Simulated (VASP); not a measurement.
Data:

```xyz
4
Lattice="3.8330 0.0000 0.0000 0.0000 3.8330 0.0000 0.0000 0.0000 3.8330" Properties=species:S:1:pos:R:3 pbc="T T T"
Pt     0.0000     0.0000     0.0000
Mn     0.0000     1.9165     1.9165
Mn     1.9165     0.0000     1.9165
Mn     1.9165     1.9165     0.0000
```
Starting moments (μB, in the order of the record's atoms Pt Mn Mn Mn): 0.0 4.0 4.0 4.0.

The numbers are results of PBE GGA, VASP's PBE PAW potentials (set 64) (plane waves; VASP), not measurements. Settings: 300 eV cut-off, 7×7×7 Γ-centred mesh, Fermi-Dirac smearing of 0.10 eV, potentials Pt Mn_pv.

The moments were started parallel, and other spin orders were not tried in this run.

Problem. Give the spin-up energies of bands 20 to 33 at the high-symmetry points, in eV from the Fermi level.

Solution. 
| band | Γ | X | M | R |
|---|---|---|---|---|
| 20 | -1.19 | -2.54 | -2.67 | -2.29 |
| 21 | -1.19 | -1.81 | -2.65 | -2.29 |
| 22 | -0.47 | -1.40 | -2.52 | -0.40 |
| 23 | -0.15 | -1.40 | -1.69 | -0.37 |
| 24 | -0.15 | -1.29 | -1.51 | -0.37 |
| 25 | 0.03 | -1.20 | -1.51 | -0.37 |
| 26 | 0.03 | -1.16 | -1.12 | -0.27 |
| 27 | 0.03 | -1.16 | -1.12 | -0.27 |
| 28 | 0.33 | -0.81 | -0.96 | -0.27 |
| 29 | 0.33 | -0.67 | -0.93 | -0.07 |
| 30 | 0.33 | 0.04 | 1.19 | -0.07 |
| 31 | 1.96 | 0.33 | 1.19 | -0.07 |
| 32 | 1.96 | 7.00 | 1.29 | -0.01 |
| 33 | 1.96 | 7.00 | 1.96 | -0.01 |

Problem. Give the spin-down energies of bands 20 to 33 at the high-symmetry points, in eV from the Fermi level.

Solution. 
```json
[
 {"band": "20", "Γ": "1.50", "X": "-0.50", "M": "-0.41", "R": "-0.01"},
 {"band": "21", "Γ": "1.50", "X": "1.04", "M": "0.07", "R": "-0.01"},
 {"band": "22", "Γ": "2.44", "X": "1.04", "M": "0.07", "R": "0.05"},
 {"band": "23", "Γ": "2.44", "X": "1.15", "M": "1.37", "R": "0.81"},
 {"band": "24", "Γ": "2.44", "X": "1.59", "M": "1.37", "R": "0.81"},
 {"band": "25", "Γ": "2.49", "X": "1.59", "M": "1.56", "R": "0.81"},
 {"band": "26", "Γ": "2.49", "X": "1.59", "M": "1.56", "R": "2.38"},
 {"band": "27", "Γ": "2.49", "X": "1.96", "M": "1.70", "R": "2.38"},
 {"band": "28", "Γ": "2.77", "X": "1.98", "M": "1.73", "R": "2.61"},
 {"band": "29", "Γ": "2.77", "X": "2.48", "M": "2.06", "R": "2.61"},
 {"band": "30", "Γ": "3.21", "X": "2.66", "M": "3.27", "R": "2.61"},
 {"band": "31", "Γ": "3.21", "X": "3.22", "M": "3.72", "R": "3.09"},
 {"band": "32", "Γ": "3.21", "X": "8.09", "M": "4.02", "R": "3.09"},
 {"band": "33", "Γ": "3.22", "X": "8.09", "M": "4.02", "R": "3.09"}
]
```

It has no gap at this level: it comes out as a metal or semimetal.

The structure comes from a measured Mn3Pt entry of the Crystallography Open Database, whose conditions weren't checked. The cell was not relaxed at this level.
